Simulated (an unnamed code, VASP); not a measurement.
**Ga (zigzag Ga chain) in two plane-wave programs**

One calculation is typed for both programs; each brings its own data sets. How far apart do they land? Of the first pair: The structure shown is the start of the unnamed-code relaxation below; VASP solves that cell, so the two are compared at the walk's first step.

Method: plane waves, with VASP 6.6.1 beside it; PBE, in the unnamed code.

## Step 1: The structure

The cell holds 2 atoms: 2 Ga. Its edges and angles: a = 9.000 Å, b = 7.500 Å, c = 4.093 Å, α = 90.0°, β = 90.0°, γ = 90.0°. Vacuum lies along a and b. The structure's axis is c.

## Step 2: unnamed code: relaxation, PBE

The unnamed code runs on its default PAW (the set named soft_2) files.

The two programs are compared at the cell with which this relaxation starts, whose forces are those of its first step.

File input.yaml:

```yaml
crystal:
  lattice:
    - [9.0, 0.0, 0.0]
    - [0.0, 7.5, 0.0]
    - [0.0, 0.0, 4.0933450405]
  atoms:
    - { symbol: Ga, position: [0.439542495, 0.5, 0.0], spin: 0.5 }
    - { symbol: Ga, position: [0.560457505, 0.5, 0.5], spin: 0.5 }
magnetization:
  spin_polarized: true
kpoints:
  mp_grid: { grid: [1, 1, 20] }
scf:
  occupations: { method: fermi_dirac, width: 0.05 }
hamiltonian:
  xc: pbe
relax:
  cell: { fix: [a, b, alpha, beta, gamma] }
  max_steps: 60
```

The run is started by

```bash
$ dft run input.yaml --threads 4 --pin off --max-ram 8192MiB --backend cpu --events-out ev --progress --plain --runs-dir out
```

Numbers of over 12 decimals in the logs are rounded to 6 here.

What it wrote:

```text
Engine: dft, x86_64-unknown-linux-gnu
Pseudopotentials: kind: paw
Pseudopotential: Ga, paw, valence charge 13, recommended cutoff 420 eV (normal), Ga.paw
Functional definition: PBE
  parameter kappa = 0.804
  parameter beta = 0.066725
  exchange = pbe_x(kappa = kappa, mu = beta*pi^2/3)
  correlation = pbe_c(beta = beta)
Crystal: 2 atoms, lattice volume = 276.301 Å³
Basis set: ecut = 420 eV, 5407 PW (Γ), exchange–correlation on 128×108×60 points (8 copies of the dense FFT grid, shifted against one another)
Bands: 18, of which v1, the nominal top of the filled ones, is band 13 counted from 1 (12 counted from 0)
Symmetry: 8 space group operations
Space group: Pmma (ITA 51), of the structure as read, at distance tolerance 6.5e-5 Å
Magnetic group: BNS 51.289 (UNI 387), of the structure as read, at distance tolerance 6.5e-5 Å
k-points: 11 of 20
Non-local potential: Ga, projectors of the file, l = 0: 2, l = 1: 2, l = 2: 3, l = 3: 1
PAW form: soft (Blöchl's): semilocal exchange-correlation on the pseudo side does not see the compensation charge
PAW one-centre angular grid: Ga, 590 points (default); XC on 64 Gauss nodes
Initial density: superposition of atomic densities (neutral atoms: chi_scale 0, normalization atom)
Starting moments: Σ|m| = 1 μB on 2 of 2 sites
Initial wavefunctions: pseudopotential atomic-orbital guess
Functional: x = pbe(κ = 0.804, μ = 0.219515), c = pbe(β = 0.066725)
iter 1 solved again at ethr=3.09e-3 eV; its pass at ethr=3.10e-3 eV (dr2=8.03e-1 eV) is discarded
SCF iter   1: F=—  HF=-7563.608619 eV  |F-HF|=—  |Δ(HF+E_count)|=         —  Δρ=2.17e-2 (↑2.17e-2 ↓1.98e-2)  dr2=8.10e-1  dr2_m=9.88e-1  M=0.205 μB ∫|m|=0.205 μB  β_m=0.30  ethr=3.09e-3  ⟨swp⟩=1.0  Hψ=2565  notcnv=0
preconditioner: auto → LDOS  [metal: Δε(μ)=0.066 eV  Ē_g=15.480 eV  σ=0.050 eV  W_gap=0.32  n_scr=30 (ndim 8)  ℏωp=11.4 eV  f_vac=0.657  D(μ)=2.87/eV (n_scr^D=8)]
spin=Collinear: LDOS preconditioning applied to the charge; magnetization (m = ρ↑ − ρ↓) channel mixes plain (no charge-response kernel on spin).
SCF iter   2: F=—  HF=-7563.509885 eV  |F-HF|=—  |Δ(HF+E_count)|=   9.87e-2  Δρ=1.47e-2 (↑1.47e-2 ↓1.43e-2)  dr2=3.47e-1  dr2_m=4.93e-1  M=0.187 μB ∫|m|=0.187 μB  β_m=0.30  ethr=3.09e-3  ⟨swp⟩=2.0  Hψ=494  notcnv=0
SCF iter   3: F=—  HF=-7563.433921 eV  |F-HF|=—  |Δ(HF+E_count)|=   7.60e-2  Δρ=1.04e-2 (↑9.63e-3 ↓1.04e-2)  dr2=3.87e-2  dr2_m=2.50e-1  M=0.123 μB ∫|m|=0.123 μB  β_m=0.30  ethr=1.34e-3  ⟨swp⟩=2.5  Hψ=588  notcnv=0
SCF iter   4: F=—  HF=-7563.445788 eV  |F-HF|=—  |Δ(HF+E_count)|=   1.19e-2  Δρ=7.21e-3 (↑7.21e-3 ↓6.90e-3)  dr2=5.84e-3  dr2_m=1.25e-1  M=0.097 μB ∫|m|=0.097 μB  β_m=0.30  ethr=1.49e-4  ⟨swp⟩=3.3  Hψ=907  notcnv=0
SCF iter   5: F=—  HF=-7563.452396 eV  |F-HF|=—  |Δ(HF+E_count)|=   6.61e-3  Δρ=5.01e-3 (↑5.01e-3 ↓4.96e-3)  dr2=1.92e-3  dr2_m=6.26e-2  M=0.083 μB ∫|m|=0.083 μB  β_m=0.30  ethr=2.25e-5  ⟨swp⟩=2.6  Hψ=626  notcnv=0
SCF iter   6: F=—  HF=-7563.456028 eV  |F-HF|=—  |Δ(HF+E_count)|=   3.63e-3  Δρ=3.56e-3 (↑3.48e-3 ↓3.56e-3)  dr2=2.00e-4  dr2_m=3.13e-2  M=0.072 μB ∫|m|=0.072 μB  β_m=0.30  ethr=7.38e-6  ⟨swp⟩=2.2  Hψ=654  notcnv=0
SCF iter   7: F=—  HF=-7563.457842 eV  |F-HF|=—  |Δ(HF+E_count)|=   1.81e-3  Δρ=2.51e-3 (↑2.51e-3 ↓2.46e-3)  dr2=1.58e-5  dr2_m=1.56e-2  M=0.063 μB ∫|m|=0.063 μB  β_m=0.30  ethr=7.70e-7  ⟨swp⟩=2.5  Hψ=754  notcnv=0
Mixer restart at iter 7: flushing history
spin-set hold released at iteration 7 (site moments contracting): the magnetisation degrees of freedom join the quasi-Newton model from the next iteration; the mixer history was flushed
SCF iter   8: F=—  HF=-7563.458769 eV  |F-HF|=—  |Δ(HF+E_count)|=   9.27e-4  Δρ=1.77e-3 (↑1.77e-3 ↓1.74e-3)  dr2=8.76e-6  dr2_m=7.82e-3  M=0.055 μB ∫|m|=0.055 μB  β_m=0.65  ethr=6.09e-8  ⟨swp⟩=2.0  Hψ=684  notcnv=0
SCF iter   9: F=—  HF=-7563.459939 eV  |F-HF|=—  |Δ(HF+E_count)|=   1.17e-3  Δρ=7.25e-5 (↑7.08e-5 ↓7.25e-5)  dr2=4.69e-7  dr2_m=1.29e-5  M=0.027 μB ∫|m|=0.028 μB  β_m=0.82  ethr=3.37e-8  ⟨swp⟩=2.4  Hψ=756  notcnv=0
SCF iter  10: F=—  HF=-7563.460001 eV  |F-HF|=—  |Δ(HF+E_count)|=   6.20e-5  Δρ=4.88e-5 (↑4.64e-5 ↓4.88e-5)  dr2=1.21e-7  dr2_m=5.73e-6  M=0.019 μB ∫|m|=0.020 μB  β_m=0.91  ethr=1.80e-9  ⟨swp⟩=3.0  Hψ=760  notcnv=0
SCF iter  11: F=—  HF=-7563.460055 eV  |F-HF|=—  |Δ(HF+E_count)|=   5.44e-5  Δρ=2.09e-5 (↑2.09e-5 ↓1.84e-5)  dr2=3.62e-7  dr2_m=8.33e-7  M=0.008 μB ∫|m|=0.008 μB  β_m=0.96  ethr=3.85e-10  ⟨swp⟩=5.6  Hψ=1535  notcnv=0
SCF iter  12: F=—  HF=-7563.460064 eV  |F-HF|=—  |Δ(HF+E_count)|=   8.63e-6  Δρ=1.37e-5 (↑1.20e-5 ↓1.37e-5)  dr2=5.77e-7  dr2_m=1.84e-7  M=0.004 μB ∫|m|=0.004 μB  β_m=0.79  ethr=4.66e-10  ⟨swp⟩=3.5  Hψ=891  notcnv=0
SCF iter  13: F=—  HF=-7563.460065 eV  |F-HF|=—  |Δ(HF+E_count)|=   1.65e-6  Δρ=2.69e-6 (↑2.69e-6 ↓2.49e-6)  dr2=1.11e-8  dr2_m=1.34e-8  M=0.001 μB ∫|m|=0.001 μB  β_m=0.89  ethr=3.85e-10  ⟨swp⟩=2.0  Hψ=1531  notcnv=0
[...]
the starting moments were not kept: the SCF closed with an absolute magnetisation of 4.2e-6 μB, where they sum to 1 μB in size (2 sites). That is at most 0.1 of that sum. Measured as dr2_m measures the in/out step, that magnetisation stands 1.5e-12 eV from none, at or under the dr2_threshold of 1.5e-7 eV: it is no larger than a step whose dr2_m would equal this threshold.
SCF 20 converged in 6 iterations: F = -7564.683986 eV  dr2 = 5.22e-10
relax step  20: F+E_penalty+E_count = -7564.68398610 eV  Δ(F+E_penalty+E_count) = -3.681e-4 eV  max|allowed force component| = 1.546e-2 eV/Å  Δτ_max = 0.0086 Å  P = -0.065 GPa  Ω = 163.996 Å³  energy of the carried Pulay correction = +5.018e-3 eV  fix = [a, b, alpha, beta, gamma]  reactions: a -0.422, b +0.250 GPa  (6 SCF iters, dr2 threshold 1.54e-7 eV, accepted)
[...]
relax step  21: F+E_penalty+E_count = -7564.68402198 eV  Δ(F+E_penalty+E_count) = -3.588e-5 eV  max|allowed force component| = 2.347e-3 eV/Å  Δτ_max = 0.0023 Å  P = -0.072 GPa  Ω = 163.953 Å³  energy of the carried Pulay correction = +5.020e-3 eV  fix = [a, b, alpha, beta, gamma]  reactions: a -0.467, b +0.251 GPa  (6 SCF iters, dr2 threshold 1.49e-8 eV, accepted)
[...]
relax step  22: F+E_penalty+E_count = -7564.68204680 eV  Δ(F+E_penalty+E_count) = +1.975e-3 eV  max|allowed force component| = 2.235e-3 eV/Å  Δτ_max = 0.0000 Å  P = -0.076 GPa  Ω = 163.953 Å³  fix = [a, b, alpha, beta, gamma]  reactions: a -0.469, b +0.248 GPa  stress off target by 6.83e-3 GPa on what of the cell is left free  SCF on the basis re-selected at this cell (its energy is not comparable with the rows above)  (7 SCF iters)
basis re-selected at this cell: Δ(F+E_penalty+E_count) = +1.975e-3 eV, ΔP = -0.004 GPa vs the last step (what re-selecting the basis moved, of the pressure what is left beyond the Pulay correction that the steps carried, after the strain that the cell walked since its last selection, with what the two solves' SCF thresholds leave and, on support functions, any second-order correction that the steps lacked; it is no measure of the basis error at this ecutwfc). The dense FFT grid was sized anew with the basis: this SCF ran on 64×54×18 points, the steps before it on 64×54×30, so part of this shift can come from that change (see relax.cell in the input reference). [rest of the remark cut]
SCF converged after 7 iterations
Magnetization: 0.0000 μB (13.0000 up, 13.0000 down)
Absolute magnetization: 0.0000 μB (∫|ρ↑−ρ↓|, with the PAW one-centre terms)
Spin contamination: 0.0000 ħ² per cell (⟨S²⟩ above its minimum at these occupations)
Per-site moments (μB) at R_I (Å): [(3.728490077200103e-10, 1.001934), (3.7284901221974015e-10, 1.001934)]
Free energy (F): -7564.682047 eV
Harris-Foulkes:  -7564.682047 eV  (|F-HF|=9.09e-13)
Internal energy: -7564.679972 eV  (E = F + TS)
E sigma→0 (E₀):  -7564.681009 eV
Entropy (-TS):   -0.002075 eV (-1.038 meV/atom)
Fermi energy:    -0.985378 eV
--- Per-component energies (eV) ---
  E_band       = -350.080854
  E_kinetic    = 227.968802
  E_local      = -7815.226680  (includes V_loc(G=0)·N_el)
  E_nonlocal   = 843.428739
  E_hartree    = 3658.580667
  E_xc         = -136.920767
  E_vxc        = -113.652915  (∫ρ·V_xc dr)
  E_paw        = -3970.170398  (= ΣΔE_a)
  E_vpaw       = -809.759954  (= ΣTr[D̂ρ^β])
  E_aug_tail   = -0.000214  (compensation charges beyond the density's cutoff)
  E_ewald      = -372.340120
  E_smearing   = -0.002075  (= −TS)
  E_closure    = 0.000000  (closes the sum)
  Σ components = -7564.682047   (vs F -7564.682047, Δ=0.00e0)
--- Forces (eV/Å), atoms counted from 1 ---
  atom   1  Ga     0.00223509     0.00000000    -0.00000000
  atom   2  Ga    -0.00223509    -0.00000000     0.00000000
  max |Σ_I F_I| component: 4.34e-19 eV/Å
--- Stress (GPa, compression-positive) ---
       -0.469278       0.000000       0.000000
        0.000000       0.248058      -0.000000
        0.000000      -0.000000      -0.006830
  P = ⅓ Tr σ = -0.0760 GPa (-0.760 kbar)
--- Relaxed structure (21 steps of the walk, 19 accepted, 1 SCFs on fresh bases) ---
  F+E_penalty+E_count = -7564.68204680 eV   max|allowed force component| = 2.235e-3 eV/Å   (the final SCF, on the basis selected at the relaxed cell)
  cell:  # Å, volume = 163.9528 Å³
    - [9.0, 0, 0]
    - [0, 7.5, 0]
    - [0, 0, 2.428930]
  atoms:
    - { symbol: Ga, position: [0.362015, 0.5, 0] }
    - { symbol: Ga, position: [0.637985, 0.5, 0.5] }
```

It took 86 s on 4 threads of Intel Xeon Platinum 8259CL at 2.50GHz (Skylake/Cascade Lake), shared host.

In the SCF lines HF is the Harris–Foulkes energy and dr2 the Hartree energy of the density residual, in eV; the loop may stop once dr2 is under the threshold and the program's other checks hold. Hψ counts applications of the Hamiltonian.

## Step 3: VASP: single point, PBE, start cell, pair 1

The same cell, functional, mesh and smearing now go to VASP, with its own data sets.

Lines of VASP's logs that name or quote its potential files are left out.

File INCAR:

```
SYSTEM = Ga
PREC = Accurate
ENCUT = 400
EDIFF = 1E-06
NELM = 200
ISMEAR = -1
SIGMA = 0.05
LREAL = .FALSE.
ALGO = Normal
GGA = PE
NBANDS = 20
ISPIN = 2
MAGMOM = 0 0
LORBIT = 11
LWAVE = .FALSE.
LCHARG = .FALSE.
ISIF = 2
LASPH = .TRUE.
GGA_COMPAT = .FALSE.
KPAR = 2
```

File POSCAR:

```
Ga
1.0
    9.0000000000      0.0000000000      0.0000000000
    0.0000000000      7.5000000000      0.0000000000
    0.0000000000      0.0000000000      4.0933450000
Ga
2
Direct
    0.4395424444      0.5000000000      0.0000000000
    0.5604575556      0.5000000000      0.5000001221
```

File KPOINTS:

```
Automatic mesh
0
Gamma
1 1 20
0 0 0
```

The projector-augmented-wave data sets are Ga_d (PBE family, release 64).

The run is started by

```bash
$ mpirun -np 2 vasp_std
```

What it wrote:

```text
[banner, memory and clock lines left out]
running    2 mpi-ranks, on    1 nodes
 distrk:  each k-point on    1 cores,    2 groups
 distr:  one band on    1 cores,    1 groups

 POSCAR found type information on POSCAR Ga
 POSCAR found :  1 types and       2 ions
 LDA part: xc-table for (Slater+PW92), standard interpolation
 POSCAR, INCAR and KPOINTS ok, starting setup
 FFT: planning ... GRIDC
 FFT: planning ... GRID_SOFT
 FFT: planning ... GRID
 WAVECAR not read
 entering main loop
       N       E                     dE             d eps       ncg     rms          rms(c)
DAV:   1     0.107913757593E+03    0.10791E+03   -0.10700E+04   984   0.946E+02
DAV:   2     0.481476760375E+01   -0.10310E+03   -0.10147E+03  1028   0.220E+02
DAV:   3    -0.319827616969E+01   -0.80130E+01   -0.79636E+01  1040   0.719E+01
DAV:   4    -0.343866218590E+01   -0.24039E+00   -0.23682E+00  1048   0.137E+01
DAV:   5    -0.344747653978E+01   -0.88144E-02   -0.88085E-02  1140   0.247E+00    0.226E+00
DAV:   6    -0.328563427915E+01    0.16184E+00   -0.11834E-01   968   0.297E+00    0.110E+00
DAV:   7    -0.322880548785E+01    0.56829E-01   -0.16773E-01   928   0.282E+00    0.222E-01
DAV:   8    -0.322788667214E+01    0.91882E-03   -0.21648E-02   980   0.159E+00    0.846E-02
DAV:   9    -0.322768598819E+01    0.20068E-03   -0.17913E-03   956   0.384E-01    0.774E-02
DAV:  10    -0.322871940865E+01   -0.10334E-02   -0.16549E-03   908   0.320E-01    0.382E-02
DAV:  11    -0.322877373870E+01   -0.54330E-04   -0.35211E-04   880   0.149E-01    0.208E-02
DAV:  12    -0.322890665718E+01   -0.13292E-03   -0.10671E-04   924   0.933E-02    0.138E-02
DAV:  13    -0.322922745926E+01   -0.32080E-03   -0.50157E-05   896   0.468E-02    0.125E-02
DAV:  14    -0.322930207220E+01   -0.74613E-04   -0.27151E-05   928   0.513E-02    0.311E-03
DAV:  15    -0.322935148025E+01   -0.49408E-04   -0.12638E-05   888   0.183E-02    0.316E-03
DAV:  16    -0.322935417126E+01   -0.26910E-05   -0.26234E-06   736   0.119E-02    0.109E-03
DAV:  17    -0.322935516252E+01   -0.99126E-06   -0.57441E-07   776   0.535E-03
   1 F= -.32293552E+01 E0= -.32208443E+01  d E =-.170217E-01  mag=     0.0000
```

Hardware: 2 MPI ranks of Intel Xeon Platinum 8375C at 2.90GHz (Ice Lake), shared host.

[end of part 1 of 2]

[Lines on the potential files, build, host, timing and source positions are cut from VASP's logs without a mark.]

[Logs are printed without paths, hosts, clocks, repeated set-up lines and the standing remarks that a program may print on its own settings, such as how far it seeks lower states.]

[Hosts, paths, dates, database ids (printed as entryN), source tags and the programs' standing remarks are cut or masked in the printed files.]

[VASP runs that did not converge can be left out without a line of their own.]
